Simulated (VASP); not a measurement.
A 71-atom supercell of AlN (wurtzite) holds Al vacancy in charge state -1. It is relaxed twice, once without spin polarisation (0 μB, with partly filled levels) and once spin-polarised with the total moment held at 2 μB. An open-shell state of 0 μB with antiparallel moments was not tried, and could lie closer to the 2 μB state. Calculation: PBE GGA, VASP's PBE PAW potentials (set 64) (plane waves; VASP). Settings: PREC = Normal, LREAL = Auto, ISYM = 0, NELECT = 286.0, EDIFF = 1E-5, 400 eV cut-off, 1×1×1 Γ-centred mesh, Gaussian smearing of 0.050 eV, potentials Al N.

The cell is charged, with a uniform compensating background. The supercell is sampled at Γ alone, which is coarse: total energies, pressure and levels can be off, energies of defects by several tenths of an eV.

Question: Which spin state lies lower, and by how much?

Answer: The state with 2 μB lies lower, by 0.50 eV.

The cell is a supercell with a defect, built from AlN (wurtzite).
